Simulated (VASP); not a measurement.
Method: PBEsol GGA, VASP's PBE PAW potentials (set 64) (plane waves; VASP).

A VASP calculation is set up with these files.

### INCAR
```
SYSTEM  =  Pd2Rh2
PREC  =  Accurate; ENCUT  =  400; LREAL  =  F
LASPH  =  T; ICHARG  =  11
EDIFF  =  1E-7; NELM  =  100; ALGO  =  Normal
LMAXMIX  =  4
ISMEAR  =  0; SIGMA  =  0.05
GGA  =  PS
LWAVE  =  F; LCHARG  =  F; LORBIT  =  11
```

POSCAR:
```
Pd2Rh2
15.2710060
  0.0000000000   0.1251756377   0.1251756377
  0.1251756377   0.0000000000   0.1251756377
  0.5000000127   0.5000000127   0.0007025379
Rh Pd
2 2
Cartesian
  0.1270145374   0.1270145374   0.2485123756
  0.1231611035   0.1231611035   0.0020145342
  0.2487180470   0.2487180470   0.0016332283
  0.5014576065   0.5014576065   0.2495962195
```

**KPOINTS**
```
k-points along high-symmetry lines
12
Line-mode
Reciprocal
  0.000000   0.000000   0.000000 ! GAMMA
  0.000000   0.000000  -0.500000 ! T

  0.000000   0.000000  -0.500000 ! T
 -0.328125   0.328125  -0.500000 ! H_2

 -0.343750   0.328125  -0.187500 ! H_0
  0.000000   0.500000   0.500000 ! L

  0.000000   0.500000   0.500000 ! L
  0.000000   0.000000   0.000000 ! GAMMA

  0.000000   0.000000   0.000000 ! GAMMA
 -0.335938   0.335938   0.000000 ! S_0

 -0.335937   0.328125  -0.343750 ! S_2
 -0.500000   0.000000  -1.000000 ! F

 -0.500000   0.000000  -1.000000 ! F
  0.000000   0.000000   0.000000 ! GAMMA
```

POTCAR, in this order: Rh_pv Pd (PBE.64 set). Program: vasp_std. Read from the step before: CHGCAR.

The resulting files:

### OUTCAR
```
 ion  position               nearest neighbor table
   1  0.993  0.993  0.006-   2 2.62   2 2.62   2 2.62   4 2.71   4 2.71   4 2.71
   2  0.007  0.007  0.244-   1 2.62   1 2.62   1 2.62   3 2.71   3 2.71   3 2.71
   3  0.005  0.005  0.496-   2 2.71   2 2.71   2 2.71   4 2.76   4 2.76   4 2.76
   4  0.995  0.995  0.754-   1 2.71   1 2.71   1 2.71   3 2.76   3 2.76   3 2.76
  LATTYP: Found a trigonal (rhomboedric) cell.
 ALAT       =     8.9477034251
 COS(alpha) =     0.9543593565
 Subroutine PRICEL returns:
 Original cell was already a primitive cell.
 Subroutine GETGRP returns: Found 12 space group operations
The static configuration has the point symmetry C_3v.
 The point group associated with its full space group is D_3d.
The dynamic configuration has the point symmetry C_3v.
 Subroutine INISYM returns: Found 12 space group operations
   k-points           NKPTS =     84   k-points in BZ     NKDIM =     84   number of bands    NBANDS=     30
   number of dos      NEDOS =    301   number of ions     NIONS =      4
   total plane-waves  NPLWV =  22680
   dimension x,y,z NGX =    18 NGY =   18 NGZ =   70
   dimension x,y,z NGXF=    36 NGYF=   36 NGZF=  140
   ions per type =               2   2
   PREC   = accura    normal or accurate (medium, high low for compatibility)
   ISTART =      0    job   : 0-new  1-cont  2-samecut
   ICHARG =     11    charge: 1-file 2-atom 10-const
   ISPIN  =      1    spin polarized calculation?
   LNONCOLLINEAR =      F non collinear calculations
   LSORBIT =      F    spin-orbit coupling
   INIWAV =      1    electr: 0-lowe 1-rand  2-diag
   ENCUT  =  400.0 eV  29.40 Ry    5.42 a.u.   4.41  4.41 17.61*2*pi/ulx,y,z
   NELM   =    100;   NELMIN=  2; NELMDL= -5     # of ELM steps
   EDIFF  = 0.1E-06   stopping-criterion for ELM
   LREAL  =      F    real-space projection
   NLSPLINE    = F    spline interpolate recip. space projectors
   LMAXMIX     =    4 max onsite mixed and CHGCAR
   VOSKOWN=      0    Vosko Wilk Nusair interpolation
   EDIFFG = 0.1E-05   stopping-criterion for IOM
   NSW    =      0    number of steps for IOM
   NBLOCK =      1;   KBLOCK =      1    inner block; outer block
   IBRION =     -1    ionic relax: 0-MD 1-quasi-New 2-CG
   NFREE  =      0    steps in history (QN), initial steepest desc. (CG)
   ISIF   =      2    stress and relaxation
   ISYM   =      2    0-nonsym 1-usesym 2-fastsym
   TEIN   =    0.0    initial temperature
   TEBEG  =    0.0;   TEEND  =   0.0 temperature during run
   SMASS  =  -3.00    Nose mass-parameter (am)
   PSTRESS=    0.0 pullay stress
   NELECT =      50.0000    total number of electrons
   EFERMI =   0.00;   METHOD = LEGACY
   ISMEAR =     0;   SIGMA  =   0.05  broadening in eV -4-tet -1-fermi 0-gaus
   IALGO  =     38    algorithm
   LDIAG  =      T    sub-space diagonalisation (order eigenvalues)
   IMIX   =      4    mixing-type and parameters
     AMIX     =   0.40;   BMIX     =  1.00
     AMIX_MAG =   1.60;   BMIX_MAG =  1.00
     AMIN     =   0.10
   GGA     = PS    functional components
   VOSKOWN =     0    Vosko Wilk Nusair interpolation
   LHFCALC =     F    Hartree Fock is set to
   LHFONE  =     F    Hartree Fock one center treatment
   AEXX    =    0.0000 exact exchange contribution
   IVDW    =     0    specifies the selected vdW correction
   LEPSILON=     F    determine dielectric tensor
   LRPA    =     F    only Hartree local field effects (RPA)
  energy-cutoff  :      400.00
  volume of cell :       55.76
      direct lattice vectors                 reciprocal lattice vectors
     0.000000000  1.911557914  1.911557914    -0.261750644  0.261382865  0.261750644
     1.911557914  0.000000000  1.911557914     0.261382865 -0.261750644  0.261750644
     7.635503194  7.635503194  0.010728461     0.065529606  0.065529606 -0.065529606
 k-point     1 :   0.0000 0.0000 0.0000  plane waves:    1043
 k-point     2 :   0.0000 0.0000-0.0455  plane waves:    1031
 k-point     3 :   0.0000 0.0000-0.0909  plane waves:    1025
 k-point     4 :   0.0000 0.0000-0.1364  plane waves:    1034
 k-point     5 :   0.0000 0.0000-0.1818  plane waves:    1034
 k-point     6 :   0.0000 0.0000-0.2273  plane waves:    1037
...
```

**OSZICAR**
```
       N       E                     dE             d eps       ncg     rms          rms(c)
DAV:   1     0.428149018228E+03    0.42815E+03   -0.25684E+04  5440   0.148E+03
DAV:   2    -0.189625626697E+02   -0.44711E+03   -0.43236E+03  5568   0.444E+02
DAV:   3    -0.305207473490E+02   -0.11558E+02   -0.11333E+02  5380   0.788E+01
DAV:   4    -0.306349507438E+02   -0.11420E+00   -0.11416E+00  5436   0.791E+00
DAV:   5    -0.306374524835E+02   -0.25017E-02   -0.25017E-02  5422   0.118E+00
DAV:   6    -0.306375419115E+02   -0.89428E-04   -0.89427E-04  5770   0.207E-01
DAV:   7    -0.306375449124E+02   -0.30009E-05   -0.30014E-05  5364   0.363E-02
DAV:   8    -0.306375450536E+02   -0.14115E-06   -0.13994E-06  4804   0.700E-03
DAV:   9    -0.306375450591E+02   -0.55270E-08   -0.54414E-08  3118   0.150E-03
   1 F= -.30637545E+02 E0= -.30634481E+02  d E =-.612749E-02
```

### OUTCAR
```
 val. band max:       11.0117485670   @ k =  -0.1491   0.1491  -0.5000

 cond. band min:      11.0166212481   @ k =  -0.1875   0.4062   0.1250



 k-point     1 :       0.0000    0.0000    0.0000
  band No.  band energies     occupation
      1     -35.8472      2.00000
      2     -35.3891      2.00000
      3     -35.3015      2.00000
      4     -35.3015      2.00000
      5     -35.2281      2.00000
      6     -35.2281      2.00000
      7       3.2223      2.00000
      8       4.9271      2.00000
      9       5.0236      2.00000
     10       5.1878      2.00000
     11       7.7549      2.00000
     12       7.8099      2.00000
     13       7.9100      2.00000
     14       7.9100      2.00000
     15       7.9457      2.00000
     16       7.9457      2.00000
     17       8.1710      2.00000
     18       8.3107      2.00000
     19       8.3107      2.00000
     20       8.3171      2.00000
     21       8.3171      2.00000
     22       9.7816      2.00000
     23       9.7816      2.00000
     24       9.9724      2.00000
     25       9.9724      2.00000
     26      10.1291      2.00000
     27      10.1291      2.00000
     28      11.4296      0.00000
     29      11.4296      0.00000
     30      11.8195      0.00000

 k-point     2 :       0.0000    0.0000   -0.0455
  band No.  band energies     occupation
      1     -35.8471      2.00000
      2     -35.3890      2.00000
      3     -35.3013      2.00000
      4     -35.3013      2.00000
      5     -35.2280      2.00000
      6     -35.2280      2.00000
      7       3.2273      2.00000
      8       4.8942      2.00000
      9       5.0317      2.00000
     10       5.2015      2.00000
     11       7.7111      2.00000
     12       7.8614      2.00000
     13       7.9114      2.00000
     14       7.9114      2.00000
     15       7.9477      2.00000
     16       7.9477      2.00000
     17       8.1825      2.00000
     18       8.3001      2.00000
     19       8.3001      2.00000
...
```

The density is held fixed in this step, so its total energy and stress have no physical meaning. The crystal is a metal: band 28 is empty at Γ but filled at T. The "val. band max" and "cond. band min" are only the nearest filled and empty levels among the sampled k-points, and the small distance between them is no band gap.

The structure was generated: Pd2Rh2 was put into an ordered model structure (R-3m), which need not be its known phase. It was relaxed first.
